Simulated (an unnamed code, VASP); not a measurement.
# MnSe (NiAs prototype) in two plane-wave programs, part 2 of 2

Aim: how closely do two programs agree when they are given the same cell, functional and k mesh? The cell is invented: As first built, before any earlier steps moved the atoms or strained the cell (in the runner's words): NiAs prototype, lattice guessed from radii. It may not be a known or stable phase. The cell is taken from a series of runs on this material, whose earlier steps may have relaxed, scaled, displaced or heated it; both programs get it as it stands.

VASP 6.6.1 and the unnamed code.

So far: Starting point; VASP: relaxation of cell and atoms, PBE, DFT+U.

In doubt: warnings of the run leave room for a lower electronic state, so energies may not be the lowest and differences between runs may mislead.

## 3. The unnamed code: relaxation of cell and atoms, PBE, DFT+U

Level of this step: the unnamed code beside VASP: Kohn-Sham DFT, plane waves, PBE, DFT+U (unnamed code).

The unnamed code runs on its default PAW (the set named soft_2) files.

The same cell, functional, mesh and smearing now go to the unnamed code, which takes its cutoff from its data sets.

Contents of input.yaml:

```yaml
crystal:
  lattice:
    - [3.825511442, -2.8868e-05, 0.0]
    - [-1.912730721, 3.313004525, 0.0]
    - [0.0, 0.0, 5.9295]
  atoms:
    - { symbol: Mn, position: [0.0, 0.0, 0.0], spin: 4.5 }
    - { symbol: Mn, position: [0.0, 0.0, 0.5], spin: 4.5 }
    - { symbol: Se, position: [0.333333333, 0.666666667, 0.25] }
    - { symbol: Se, position: [0.666666667, 0.333333333, 0.75] }
magnetization:
  spin_polarized: true
kpoints:
  mp_grid: { grid: [7, 7, 4] }
hamiltonian:
  xc: pbe
  hubbard:
    sites: [{ species: Mn, l: d, u_eff: 3.2 }]
    projectors: ortho-atomic
scf:
  occupations: { method: fermi_dirac, width: 0.05 }
output: {}
relax:
  cell: {}
  max_steps: 40
```

Started as:

```bash
$ dft run input.yaml --threads 4 --pin off --max-ram 8192MiB --backend cpu --events-out ev --progress --plain --runs-dir out
```

Numbers of over 12 decimals in the logs are rounded to 6 here.

The log of the run:

```text
Engine: dft, aarch64-unknown-linux-gnu
Pseudopotentials: kind: paw
Pseudopotential: Mn, paw, valence charge 15, recommended cutoff 420 eV (normal), Mn.paw
Pseudopotential: Se, paw, valence charge 16, recommended cutoff 420 eV (normal), Se.paw
Functional definition: PBE
  parameter kappa = 0.804
  parameter beta = 0.066725
  exchange = pbe_x(kappa = kappa, mu = beta*pi^2/3)
  correlation = pbe_c(beta = beta)
Crystal: 4 atoms, lattice volume = 75.150 Å³
Basis set: ecut = 420 eV, 1459 PW (Γ), exchange–correlation on 54×54×80 points (8 copies of the dense FFT grid, shifted against one another)
Bands: 43, of which v1, the nominal top of the filled ones, is band 31 counted from 1 (30 counted from 0)
Symmetry: 24 space group operations
Space group: P63/mmc (ITA 194), of the structure as read, at distance tolerance 4.2e-5 Å
Magnetic group: BNS 194.263 (UNI 1493), of the structure as read, at distance tolerance 4.2e-5 Å
k-points: 24 of 196
Non-local potential: Mn, projectors of the file, l = 0: 3, l = 1: 2, l = 2: 3, l = 3: 1
Non-local potential: Se, projectors of the file, l = 0: 2, l = 1: 2, l = 2: 3, l = 3: 1
PAW form: soft (Blöchl's): semilocal exchange-correlation on the pseudo side does not see the compensation charge
PAW one-centre angular grid: Mn, 590 points (default); XC on 64 Gauss nodes
PAW one-centre angular grid: Se, 590 points (default); XC on 64 Gauss nodes
Initial density: superposition of atomic densities (chi_scale 0.1, normalization cell, long waves kept (reshape's long-wave potential 0.00 eV rms))
Starting moments: Σ|m| = 9 μB on 2 of 4 sites
Initial wavefunctions: pseudopotential atomic-orbital guess
Functional: x = pbe(κ = 0.804, μ = 0.219515), c = pbe(β = 0.066725)
SCF iter   1: F=—  HF=-18740.938705 eV  |F-HF|=—  |Δ(HF+E_count)|=         —  Δρ=1.46e-1 (↑8.57e-2 ↓1.46e-1)  dr2=4.52e1  dr2_m=8.55e-1  M=6.862 μB ∫|m|=7.127 μB  β_m=0.30  ethr=3.10e-3  ⟨swp⟩=6.0  Hψ=7093  notcnv=0  defer=2
preconditioner: auto → Kerker (q_TF=auto, 2.642 Å⁻¹)  [metal: Δε(μ)=0.028 eV  Ē_g=10.148 eV  σ=0.050 eV  W_gap=0.14  n_scr=22 (ndim 8)  ℏωp=21.8 eV  f_vac=0.000  D(μ)=4.99/eV (n_scr^D=54)]
spin=Collinear: Kerker preconditioning applied to the charge; magnetization (m = ρ↑ − ρ↓) channel mixes plain (no charge-response kernel on spin).
SCF iter   2: F=—  HF=-18735.585252 eV  |F-HF|=—  |Δ(HF+E_count)|=    5.35e0  Δρ=3.35e-2 (↑3.35e-2 ↓2.36e-2)  dr2=1.45e0  dr2_m=3.42e-1  M=9.201 μB ∫|m|=9.210 μB  β_m=1.00  ethr=3.10e-3  ⟨swp⟩=3.2  Hψ=4749  notcnv=0  defer=134
SCF iter   3: F=—  HF=-18735.352854 eV  |F-HF|=—  |Δ(HF+E_count)|=   2.32e-1  Δρ=1.70e-2 (↑1.70e-2 ↓1.33e-2)  dr2=5.14e-1  dr2_m=4.42e-2  M=9.532 μB ∫|m|=9.545 μB  β_m=1.00  ethr=2.34e-3  ⟨swp⟩=2.0  Hψ=2826  notcnv=0  defer=174
SCF iter   4: F=—  HF=-18735.285543 eV  |F-HF|=—  |Δ(HF+E_count)|=   6.73e-2  Δρ=1.01e-2 (↑6.45e-3 ↓1.01e-2)  dr2=5.79e-2  dr2_m=3.43e-2  M=9.835 μB ∫|m|=9.848 μB  β_m=0.30  ethr=8.29e-4  ⟨swp⟩=3.8  Hψ=4183  notcnv=0  defer=174
Mixer restart at iter 4: flushing history
spin-set hold released at iteration 4 (site moments contracting): the magnetisation degrees of freedom join the quasi-Newton model from the next iteration; the mixer history was flushed
SCF iter   5: F=—  HF=-18735.340672 eV  |F-HF|=—  |Δ(HF+E_count)|=   5.51e-2  Δρ=8.91e-3 (↑4.97e-3 ↓8.91e-3)  dr2=5.20e-2  dr2_m=2.37e-2  M=9.878 μB ∫|m|=9.891 μB  β_m=0.65  ethr=9.33e-5  ⟨swp⟩=2.0  Hψ=2477  notcnv=0  defer=174
SCF iter   6: F=—  HF=-18735.405290 eV  |F-HF|=—  |Δ(HF+E_count)|=         —  Δρ=2.90e-3 (↑2.90e-3 ↓1.24e-3)  dr2=6.07e-3  dr2_m=7.70e-4  M=9.946 μB ∫|m|=9.959 μB  β_m=0.65  ethr=8.38e-5  ⟨swp⟩=2.2  Hψ=3014  notcnv=0  defer=174
Mixer restart at iter 6: flushing history
SCF iter   7: F=—  HF=-18735.405453 eV  |F-HF|=—  |Δ(HF+E_count)|=   1.63e-4  Δρ=6.16e-4 (↑6.16e-4 ↓5.93e-4)  dr2=1.29e-3  dr2_m=2.65e-5  M=9.947 μB ∫|m|=9.960 μB  β_m=0.63  ethr=9.80e-6  ⟨swp⟩=2.1  Hψ=3953  notcnv=0  defer=172
SCF iter   8: F=—  HF=-18735.405667 eV  |F-HF|=—  |Δ(HF+E_count)|=   2.13e-4  Δρ=4.56e-4 (↑4.33e-4 ↓4.56e-4)  dr2=5.73e-4  dr2_m=3.42e-6  M=9.945 μB ∫|m|=9.958 μB  β_m=0.82  ethr=2.09e-6  ⟨swp⟩=2.0  Hψ=2863  notcnv=0  defer=172
[...]
SCF converged after 6 iterations
Magnetization: 10.0000 μB (36.0000 up, 26.0000 down)
Absolute magnetization: 10.0007 μB (∫|ρ↑−ρ↓|, with the PAW one-centre terms)
Spin contamination: 0.0268 ħ² per cell (⟨S²⟩ above its minimum at these occupations)
Per-site moments (μB) at R_I (Å): [(4.575862, 1.148389), (4.575862, 1.148389), (0.097266, 1.148389), (0.097266, 1.148389)]
Free energy (F): -18735.857765 eV
Harris-Foulkes:  -18735.857765 eV  (|F-HF|=1.09e-11)
Internal energy: -18735.857736 eV  (E = F + TS)
E sigma→0 (E₀):  -18735.857751 eV
Entropy (-TS):   -0.000030 eV (-0.007 meV/atom)
Fermi energy:    10.304339 eV
--- Per-component energies (eV) ---
  E_band       = -1373.121301
  E_kinetic    = 830.630042
  E_local      = -9140.234088  (includes V_loc(G=0)·N_el)
  E_nonlocal   = -685.309880
  E_hartree    = 4147.643516
  E_xc         = -428.998456
  E_vxc        = -478.215650  (∫ρ·V_xc dr)
  E_hubbard    = 0.912027  (on-site DFT+U / exact-exchange correction)
[...]
- [-1.958993, 3.393134, 0.0]
    - [0.0, 0.0, 6.491229]
  atoms:
    - { symbol: Mn, position: [0, 0, 0] }
    - { symbol: Mn, position: [0, 0, 0.5] }
    - { symbol: Se, position: [0.333333, 0.666667, 0.25] }
    - { symbol: Se, position: [0.666667, 0.333333, 0.75] }
--- Search for a lower minimum behind the relaxation: the rows below count on from the relaxation's ---
[...]
preconditioner: auto → Kerker (q_TF=auto, 2.582 Å⁻¹)  [metal: Δε(μ)=0.009 eV  Ē_g=9.452 eV  σ=0.050 eV  W_gap=0.05  n_scr=22 (ndim 8)  ℏωp=20.4 eV  f_vac=0.000  D(μ)=8.21/eV (n_scr^D=98)]
spin=Collinear: Kerker preconditioning applied to the charge; magnetization (m = ρ↑ − ρ↓) channel mixes plain (no charge-response kernel on spin).
[...]
SCF iter   4: F=—  HF=-18735.613009 eV  |F-HF|=—  |Δ(HF+E_count)|=   2.68e-1  Δρ=8.83e-3 (↑8.83e-3 ↓2.77e-3)  dr2=6.89e-2  dr2_m=1.14e-2  M=10.000 μB ∫|m|=10.012 μB  β_m=0.30  ethr=4.62e-4  ⟨swp⟩=3.0  Hψ=4445  notcnv=0  defer=178
Mixer restart at iter 4: flushing history
spin-set hold released at iteration 4 (site moments contracting): the magnetisation degrees of freedom join the quasi-Newton model from the next iteration; the mixer history was flushed
SCF iter   5: F=—  HF=-18735.715184 eV  |F-HF|=—  |Δ(HF+E_count)|=   1.02e-1  Δρ=3.46e-3 (↑3.46e-3 ↓2.63e-3)  dr2=1.64e-2  dr2_m=3.54e-3  M=10.000 μB ∫|m|=10.012 μB  β_m=0.53  ethr=1.11e-4  ⟨swp⟩=2.5  Hψ=3672  notcnv=0  defer=178
SCF iter   6: F=—  HF=-18735.849720 eV  |F-HF|=—  |Δ(HF+E_count)|=   1.35e-1  Δρ=1.64e-3 (↑1.31e-3 ↓1.64e-3)  dr2=5.05e-3  dr2_m=8.91e-4  M=10.000 μB ∫|m|=10.010 μB  β_m=0.61  ethr=2.64e-5  ⟨swp⟩=2.3  Hψ=3816  notcnv=0  defer=178
SCF iter   7: F=—  HF=-18735.856964 eV  |F-HF|=—  |Δ(HF+E_count)|=   7.24e-3  Δρ=6.14e-4 (↑6.14e-4 ↓6.09e-4)  dr2=1.30e-3  dr2_m=9.76e-5  M=10.000 μB ∫|m|=10.010 μB  β_m=0.81  ethr=8.14e-6  ⟨swp⟩=2.8  Hψ=3381  notcnv=0  defer=178
SCF iter   8: F=—  HF=-18735.857655 eV  |F-HF|=—  |Δ(HF+E_count)|=   6.91e-4  Δρ=1.92e-4 (↑1.58e-4 ↓1.92e-4)  dr2=1.62e-4  dr2_m=4.09e-6  M=10.000 μB ∫|m|=10.010 μB  β_m=0.90  ethr=2.09e-6  ⟨swp⟩=2.0  Hψ=2535  notcnv=0  defer=178
SCF iter   9: F=—  HF=-18735.857759 eV  |F-HF|=—  |Δ(HF+E_count)|=   1.04e-4  Δρ=5.75e-5 (↑5.75e-5 ↓5.65e-5)  dr2=1.85e-5  dr2_m=2.24e-8  M=10.000 μB ∫|m|=10.010 μB  β_m=0.92  ethr=2.61e-7  ⟨swp⟩=2.4  Hψ=2724  notcnv=0  defer=178
SCF iter  10: F=—  HF=-18735.857766 eV  |F-HF|=—  |Δ(HF+E_count)|=   7.04e-6  Δρ=4.17e-5 (↑4.17e-5 ↓2.82e-5)  dr2=3.39e-6  dr2_m=6.58e-8  M=10.000 μB ∫|m|=10.010 μB  β_m=0.86  ethr=2.98e-8  ⟨swp⟩=2.0  Hψ=3258  notcnv=0  defer=178
SCF iter  11: F=—  HF=-18735.857765 eV  |F-HF|=—  |Δ(HF+E_count)|=   5.56e-7  Δρ=1.10e-5 (↑8.81e-6 ↓1.10e-5)  dr2=2.90e-7  dr2_m=1.34e-8  M=10.000 μB ∫|m|=10.010 μB  β_m=0.93  ethr=5.47e-9  ⟨swp⟩=2.0  Hψ=3136  notcnv=0  defer=178
SCF iter  12: F=-18735.857765 eV  HF=-18735.857765 eV  |F-HF|=1.62e-8  |Δ(HF+E_count)|=   1.52e-7  Δρ=5.63e-6 (↑5.63e-6 ↓3.37e-6)  dr2=6.32e-8  dr2_m=2.78e-9  M=10.000 μB ∫|m|=10.010 μB  ethr=1.61e-10  ⟨swp⟩=3.0  Hψ=4240  notcnv=0
SCF 1 converged in 12 iterations: F = -18735.857765 eV  dr2 = 6.32e-8
a single-point calculation of the run's input, under the relaxation's own `scf.mixing.negative_modes` where the relaxation goes by `scf.lower_state_search: light` itself or types `scf.max_iter`, was made at the relaxed geometry, from the atoms, in 12 SCF iterations in all. It converged +0.0 meV from the relaxation's final energy, with moments (4.58, 4.58, 0.10, 0.10 Bohr magnetons, atom by atom), which does not count as lower, and the relaxation's result stands. No further magnetic order was relaxed to its end, and one can end lower (see `relax.adjacent_minimum`). Of at least 1 other set(s) of starting moments it isn't known whether they lead lower.
SCF converged after 6 iterations
Magnetization: 10.0000 μB (36.0000 up, 26.0000 down)
Absolute magnetization: 10.0007 μB (∫|ρ↑−ρ↓|, with the PAW one-centre terms)
Spin contamination: 0.0268 ħ² per cell (⟨S²⟩ above its minimum at these occupations)
Per-site moments (μB) at R_I (Å): [(4.575862, 1.148389), (4.575862, 1.148389), (0.097266, 1.148389), (0.097266, 1.148389)]
Free energy (F): -18735.857765 eV
Harris-Foulkes:  -18735.857765 eV  (|F-HF|=1.09e-11)
Internal energy: -18735.857736 eV  (E = F + TS)
E sigma→0 (E₀):  -18735.857751 eV
Entropy (-TS):   -0.000030 eV (-0.007 meV/atom)
Fermi energy:    10.304339 eV
--- Per-component energies (eV) ---
  E_band       = -1373.121301
  E_kinetic    = 830.630042
  E_local      = -9140.234088  (includes V_loc(G=0)·N_el)
  E_nonlocal   = -685.309880
  E_hartree    = 4147.643516
  E_xc         = -428.998456
  E_vxc        = -478.215650  (∫ρ·V_xc dr)
  E_hubbard    = 0.912027  (on-site DFT+U / exact-exchange correction)
  E_vhub       = -15.068937  (the Hubbard potential's part of the band-sum identity)
  E_paw        = -6436.885477  (= ΣΔE_a)
  E_vpaw       = -180.208706  (= ΣTr[D̂ρ^β])
  E_aug_tail   = -0.001177  (compensation charges beyond the density's cutoff)
  E_ewald      = -7023.614244
  E_smearing   = -0.000030  (= −TS)
  E_closure    = 0.000000  (closes the sum)
  Σ components = -18735.857765   (vs F -18735.857765, Δ=0.00e0)
--- Forces (eV/Å), atoms counted from 1 ---
  atom   1  Mn     0.00000000     0.00000000    -0.00000000
  atom   2  Mn     0.00000000     0.00000000     0.00000000
  atom   3  Se     0.00000000     0.00000000     0.00000000
  atom   4  Se    -0.00000000    -0.00000000    -0.00000000
  max |Σ_I F_I| component: 5.15e-29 eV/Å
--- Stress (GPa, compression-positive) ---
        0.001265       0.000000      -0.000000
        0.000000       0.001265       0.000000
       -0.000000       0.000000       0.013867
  P = ⅓ Tr σ = 0.0055 GPa (0.055 kbar)
--- Relaxed structure (5 steps of the walk, 5 accepted, 2 SCFs on fresh bases) ---
  F+E_penalty+E_count = -18735.85776546 eV   max|allowed force component| = 9.252e-18 eV/Å   (the final SCF, on the basis selected at the relaxed cell)
  cell:  # Å, volume = 86.2968 Å³
    - [3.918037, -2.9565963543128795e-5, 0.0]
    - [-1.958993, 3.393134, 0.0]
    - [0.0, 0.0, 6.491229]
  atoms:
    - { symbol: Mn, position: [0, 0, 0] }
    - { symbol: Mn, position: [0, 0, 0.5] }
    - { symbol: Se, position: [0.333333, 0.666667, 0.25] }
    - { symbol: Se, position: [0.666667, 0.333333, 0.75] }
```

Elapsed: 16 s, on 4 threads of Arm Neoverse V2, shared host; peak memory 0.56 GiB.

## 4. Differences

Known differences besides the potentials themselves: U acts on the PAW sphere in VASP and on atomic orbitals in the unnamed code, so only states and trends compare; the data sets hold 62 valence electrons in the unnamed code (on its default PAW (the set named soft_2) files) and 38 in VASP; the cutoff is 420 eV in the unnamed code and 600 eV in VASP; site moments are counted in spheres of each program's own size. Total energies have different zeros and are not compared.

Compared:

| quantity | unnamed code | VASP | difference |
| --- | --- | --- | --- |
| volume (Å³) | 86.30 | 85.73 | +0.66 % |
| edge a after relaxation, in the typed setting (Å) | 3.918 | 3.907 | +0.29 % |
| edge c after relaxation, in the typed setting (Å) | 6.491 | 6.487 | +0.07 % |
| total moment (μB) | 10.00 | 10.00 | 0.00 |
| moment on Mn1 (μB) | 4.58 | 4.57 | +0.01 |
| moment on Mn2 (μB) | 4.58 | 4.57 | +0.01 |
| moment on Se3 (μB) | 0.10 | 0.09 | 0.00 |
| moment on Se4 (μB) | 0.10 | 0.09 | 0.00 |

## 5. Results

```json
{"difference in volume (relaxation of cell and atoms, PBE, DFT+U)": "0.66 %"}
```

What this shows: The difference in volume is 0.66 % (relaxation of cell and atoms, PBE, DFT+U). The data sets hold unlike numbers of valence electrons (62 in the unnamed code and 38 in VASP), so part of the differences may come from the potentials. How closely two codes agree says nothing of how well the functional describes the real material.

[Lines on the potential files, build, host, timing and source positions are cut from VASP's logs without a mark.]

[Logs are printed without paths, hosts, clocks, repeated set-up lines and the standing remarks that a program may print on its own settings, such as how far it seeks lower states.]

[Hosts, paths, dates, database ids (printed as entryN), source tags and the programs' standing remarks are cut or masked in the printed files.]

[VASP runs that did not converge can be left out without a line of their own.]
